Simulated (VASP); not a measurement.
Calculation: PBE GGA with D3 dispersion (Becke-Johnson damping), VASP's PBE PAW potentials (set 64) (plane waves; VASP).

Input for VASP

### KPOINTS_OPT
```
k-points along high-symmetry lines
15
Line-mode
Reciprocal
  0.000000   0.000000   0.000000 ! GAMMA
  0.500000   0.000000   0.000000 ! M

  0.500000   0.000000   0.000000 ! M
  0.333333   0.333333   0.000000 ! K

  0.333333   0.333333   0.000000 ! K
  0.000000   0.000000   0.000000 ! GAMMA
```

POSCAR:
```
BN bilayer
2.5081850
  1.0000000866   0.0000000000   0.0000000000
 -0.5000000433   0.8660256356   0.0000000000
  0.0000000000   0.0000000000   7.6810700954
B N
2 2
Cart
  0.5000005433   0.2886749232   3.1792758879
 -0.0000005000   0.5773507124   4.5017942076
 -0.0000005000   0.5773507124   3.1784082611
  0.5000005433   0.2886749232   4.5026618343
```

INCAR:
```
# general
SYSTEM  =  BN bilayer
PREC    =  Accurate
ENCUT   =  520
LREAL   =  .False.
LASPH   =  .True.
ISYM    =  0

# electronic loop
EDIFF   =  1E-6
NELM    =  100
ALGO    =  Normal

# smearing
ISMEAR  =  0
SIGMA   =  0.05

# functional
GGA     =  PE
IVDW    =  12

# ions
ISIF    =  2

# output
LWAVE   =  .False.
LCHARG  =  .False.
LORBIT  =  11
LVHAR   =  .True.

# other
LDIPOL  =  .True.
IDIPOL  =  3
DIPOL   =  0.5 0.5 0.5
```

**KPOINTS**
```
Automatic mesh
0
Gamma
12 12 1
0 0 0
```

POTCAR, in this order: B N (PBE.64 set). Program: vasp_std.

Output

File OUTCAR:
```
 ion  position               nearest neighbor table
   1  0.667  0.333  0.414-   3 1.45   3 1.45   3 1.45
   2  0.333  0.667  0.586-   4 1.45   4 1.45   4 1.45
   3  0.333  0.667  0.414-   1 1.45   1 1.45   1 1.45
   4  0.667  0.333  0.586-   2 1.45   2 1.45   2 1.45
 Subroutine IBZKPT returns following result:
 Found     74 irreducible k-points:

 Following reciprocal coordinates:
            Coordinates               Weight
  0.000000  0.000000  0.000000      1.000000
  0.083333  0.000000  0.000000      2.000000
  0.000000  0.083333  0.000000      2.000000
 -0.083333  0.083333  0.000000      2.000000
  0.166667  0.000000  0.000000      2.000000
  0.000000  0.166667  0.000000      2.000000
 -0.166667  0.166667  0.000000      2.000000
  0.250000  0.000000  0.000000      2.000000
  0.000000  0.250000  0.000000      2.000000
 -0.250000  0.250000  0.000000      2.000000
  0.333333  0.000000  0.000000      2.000000
  0.000000  0.333333  0.000000      2.000000
 -0.333333  0.333333  0.000000      2.000000
  0.416667  0.000000  0.000000      2.000000
  0.000000  0.416667  0.000000      2.000000
 -0.416667  0.416667  0.000000      2.000000
  0.500000  0.000000  0.000000      1.000000
  0.000000  0.500000  0.000000      1.000000
  0.500000  0.500000  0.000000      1.000000
  0.083333  0.083333  0.000000      2.000000
 -0.083333  0.166667  0.000000      2.000000
 -0.166667  0.083333  0.000000      2.000000
  0.166667  0.083333  0.000000      2.000000
 -0.083333  0.250000  0.000000      2.000000
 -0.250000  0.166667  0.000000      2.000000
 -0.166667  0.250000  0.000000      2.000000
  0.083333  0.166667  0.000000      2.000000
  0.250000 -0.083333  0.000000      2.000000
  0.250000  0.083333  0.000000      2.000000
 -0.083333  0.333333  0.000000      2.000000
 -0.333333  0.250000  0.000000      2.000000
 -0.250000  0.333333  0.000000      2.000000
  0.083333  0.250000  0.000000      2.000000
  0.333333 -0.083333  0.000000      2.000000
  0.333333  0.083333  0.000000      2.000000
 -0.083333  0.416667  0.000000      2.000000
 -0.416667  0.333333  0.000000      2.000000
 -0.333333  0.416667  0.000000      2.000000
  0.083333  0.333333  0.000000      2.000000
  0.416667 -0.083333  0.000000      2.000000
   k-points           NKPTS =     74   k-points in BZ     NKDIM =     74   number of bands    NBANDS=     12
   number of dos      NEDOS =    301   number of ions     NIONS =      4
   total plane-waves  NPLWV =  57600
   dimension x,y,z NGX =    20 NGY =   20 NGZ =  144
   dimension x,y,z NGXF=    40 NGYF=   40 NGZF=  288
   ions per type =               2   2
   PREC   = accura    normal or accurate (medium, high low for compatibility)
   ISTART =      0    job   : 0-new  1-cont  2-samecut
   ICHARG =      2    charge: 1-file 2-atom 10-const
   ISPIN  =      1    spin polarized calculation?
   LNONCOLLINEAR =      F non collinear calculations
   LSORBIT =      F    spin-orbit coupling
   INIWAV =      1    electr: 0-lowe 1-rand  2-diag
   ENCUT  =  520.0 eV  38.22 Ry    6.18 a.u.   4.66  4.66 35.82*2*pi/ulx,y,z
   NELM   =    100;   NELMIN=  2; NELMDL= -5     # of ELM steps
   EDIFF  = 0.1E-05   stopping-criterion for ELM
   LREAL  =      F    real-space projection
   NLSPLINE    = F    spline interpolate recip. space projectors
   LMAXMIX     =    2 max onsite mixed and CHGCAR
   VOSKOWN=      0    Vosko Wilk Nusair interpolation
   EDIFFG = 0.1E-04   stopping-criterion for IOM
   NSW    =      0    number of steps for IOM
   NBLOCK =      1;   KBLOCK =      1    inner block; outer block
   IBRION =     -1    ionic relax: 0-MD 1-quasi-New 2-CG
   NFREE  =      0    steps in history (QN), initial steepest desc. (CG)
...
```

### OSZICAR
```
       N       E                     dE             d eps       ncg     rms          rms(c)
DAV:   1     0.127877345648E+03    0.12788E+03   -0.67748E+03  1784   0.106E+03
DAV:   2    -0.244498217845E+02   -0.15233E+03   -0.13833E+03  2964   0.239E+02
DAV:   3    -0.385377960238E+02   -0.14088E+02   -0.13984E+02  2296   0.900E+01
DAV:   4    -0.388562167284E+02   -0.31842E+00   -0.31785E+00  2272   0.160E+01
DAV:   5    -0.388633124244E+02   -0.70957E-02   -0.70933E-02  2308   0.217E+00    0.113E+01
DAV:   6    -0.356265414712E+02    0.32368E+01   -0.81459E+00  2208   0.233E+01    0.506E+00
DAV:   7    -0.353212381520E+02    0.30530E+00   -0.66222E-01  2300   0.640E+00    0.315E+00
DAV:   8    -0.351900513423E+02    0.13119E+00   -0.38619E-01  2252   0.464E+00    0.571E-01
DAV:   9    -0.351826065584E+02    0.74448E-02   -0.25232E-02  2156   0.134E+00    0.200E-01
DAV:  10    -0.351781536767E+02    0.44529E-02   -0.34710E-03  2308   0.448E-01    0.810E-02
DAV:  11    -0.351763195257E+02    0.18342E-02   -0.22764E-03  2240   0.371E-01    0.806E-02
DAV:  12    -0.351767264665E+02   -0.40694E-03   -0.92443E-04  2024   0.207E-01    0.225E-02
DAV:  13    -0.351771414270E+02   -0.41496E-03   -0.17096E-04  2000   0.933E-02    0.212E-02
DAV:  14    -0.351774029157E+02   -0.26149E-03   -0.43572E-05  2204   0.496E-02    0.578E-03
DAV:  15    -0.351775948547E+02   -0.19194E-03   -0.17993E-05  1988   0.237E-02    0.362E-03
DAV:  16    -0.351777286190E+02   -0.13376E-03   -0.17777E-05  2000   0.212E-02    0.439E-03
DAV:  17    -0.351777857682E+02   -0.57149E-04   -0.36611E-06  2112   0.117E-02    0.125E-03
DAV:  18    -0.351778032662E+02   -0.17498E-04   -0.55735E-07  1640   0.500E-03    0.847E-04
DAV:  19    -0.351778128270E+02   -0.95608E-05   -0.25445E-07  1384   0.309E-03    0.626E-04
DAV:  20    -0.351778145313E+02   -0.17043E-05   -0.52698E-08  1564   0.132E-03    0.258E-04
DAV:  21    -0.351778148062E+02   -0.27492E-06   -0.12575E-08  1412   0.854E-04
   1 F= -.35602638E+02 E0= -.35602638E+02  d E =-.772687E-15
       N       E                     dE             ncg
```

File OUTCAR:
```
------------------------ aborting loop because EDIFF is reached ----------------------------------------
 Edisp (eV)   -0.42482
  FORCE on cell =-STRESS in cart. coord.  units (eV):
  Direction    XX          YY          ZZ          XY          YZ          ZX
  --------------------------------------------------------------------------------------
  Total      -0.00526    -0.00523    -0.00266     0.00006     0.00000    -0.00000
  in kB      -0.08036    -0.07977    -0.04064     0.00092     0.00001    -0.00001
  external pressure =       -0.07 kB  Pullay stress =        0.00 kB
  volume of cell :      104.96
      direct lattice vectors                 reciprocal lattice vectors
     2.508185217  0.000000000  0.000000000     0.398694639  0.230186416  0.000000000
    -1.254092609  2.172152509  0.000000000     0.000000000  0.460372831  0.000000000
     0.000000000  0.000000000 19.265544797     0.000000000  0.000000000  0.051906137
  FREE ENERGIE OF THE ION-ELECTRON SYSTEM (eV)
  ---------------------------------------------------
  free  energy   TOTEN  =       -35.6026381500 eV

  energy  without entropy=      -35.6026381500  energy(sigma->0) =      -35.60263815

 total charge

# of ion       s       p       d       tot
------------------------------------------
    1        0.742   1.420   0.000   2.162
    2        0.742   1.420   0.000   2.162
    3        1.225   2.793   0.000   4.017
    4        1.225   2.793   0.000   4.017
--------------------------------------------------
tot          3.934   8.425   0.000  12.359
```
(Selected blocks of OUTCAR.)

The cell holds a wide vacuum, so values per volume refer to the whole cell.

The cell is a sheet with vacuum, built from a generated structure.
